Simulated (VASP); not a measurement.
Input:

```xyz
2
Lattice="0.0000 3.0675 3.0675 3.0675 0.0000 3.0675 3.0675 3.0675 0.0000" Properties=species:S:1:pos:R:3 pbc="T T T"
Ga     0.0000     0.0000     0.0000
Sb     1.5337     1.5337     1.5337
```

Computed with PBE GGA with D3 dispersion (Becke-Johnson damping), VASP's PBE PAW potentials (set 64) (plane waves; VASP). Numerical set-up: 520 eV cut-off, 12×12×12 Γ-centred mesh, tetrahedra with Blöchl corrections, potentials Ga_d Sb.

Unless said otherwise, spin-orbit coupling is left out, though it shifts the bands of the heavy elements here.

### Question
Tabulate the total density of states (states/eV per cell) against energy (eV; zero at the valence-band maximum or, without a gap, the Fermi level).

### Answer

| E (eV) | DOS (states/eV) |
|---|---|
| -9.98 | 0.96 |
| -9.86 | 1.22 |
| -9.62 | 1.34 |
| -9.50 | 1.34 |
| -9.26 | 1.31 |
| -9.14 | 1.36 |
| -8.90 | 0.01 |
| -8.78 | 0.00 |
| -8.66 | 0.00 |
| -8.42 | 0.00 |
| -8.30 | 0.00 |
| -8.06 | 0.00 |
| -7.94 | 0.00 |
| -7.82 | 0.00 |
| -7.58 | 0.00 |
| -7.46 | 0.00 |
| -7.22 | 0.00 |
| -7.10 | 0.00 |
| -6.86 | 0.00 |
| -6.74 | 0.14 |
| -6.62 | 1.04 |
| -6.38 | 1.40 |
| -6.26 | 2.15 |
| -6.02 | 1.01 |
| -5.90 | 0.84 |
| -5.78 | 0.72 |
| -5.54 | 0.54 |
| -5.42 | 0.49 |
| -5.18 | 0.41 |
| -5.06 | 0.37 |
| -4.82 | 0.30 |
| -4.70 | 0.28 |
| -4.58 | 0.26 |
| -4.34 | 0.23 |
| -4.22 | 0.20 |
| -3.98 | 0.17 |
| -3.86 | 0.16 |
| -3.74 | 0.15 |
| -3.50 | 1.21 |
| -3.38 | 1.64 |
| -3.14 | 1.31 |
| -3.02 | 1.19 |
| -2.78 | 1.34 |
| -2.66 | 1.49 |
| -2.54 | 1.81 |
| -2.30 | 1.73 |
| -2.18 | 1.70 |
| -1.94 | 1.59 |
| -1.82 | 1.58 |
| -1.70 | 1.54 |
| -1.46 | 1.46 |
| -1.34 | 1.42 |
| -1.10 | 1.06 |
| -0.98 | 0.82 |
| -0.74 | 0.54 |
| -0.62 | 0.44 |
| -0.50 | 0.35 |
| -0.26 | 0.17 |
| -0.14 | 0.11 |
| 0.10 | 0.00 |
| 0.22 | 0.00 |
| 0.34 | 0.00 |
| 0.58 | 0.04 |
| 0.70 | 0.09 |
| 0.94 | 0.28 |
| 1.06 | 0.50 |
| 1.30 | 0.94 |
| 1.42 | 1.20 |
| 1.54 | 1.50 |
| 1.78 | 2.30 |
| 1.90 | 2.08 |
| 2.14 | 1.16 |
| 2.26 | 0.93 |
| 2.38 | 0.79 |
| 2.62 | 0.94 |
| 2.74 | 1.19 |
| 2.98 | 1.04 |
| 3.10 | 1.01 |
| 3.34 | 1.04 |
| 3.46 | 1.51 |
Within 2 eV below the Fermi level the largest weight inside VASP's projection spheres is Sb p, then Ga p.

The compound is GaSb in the zinc blende structure. It was relaxed first.
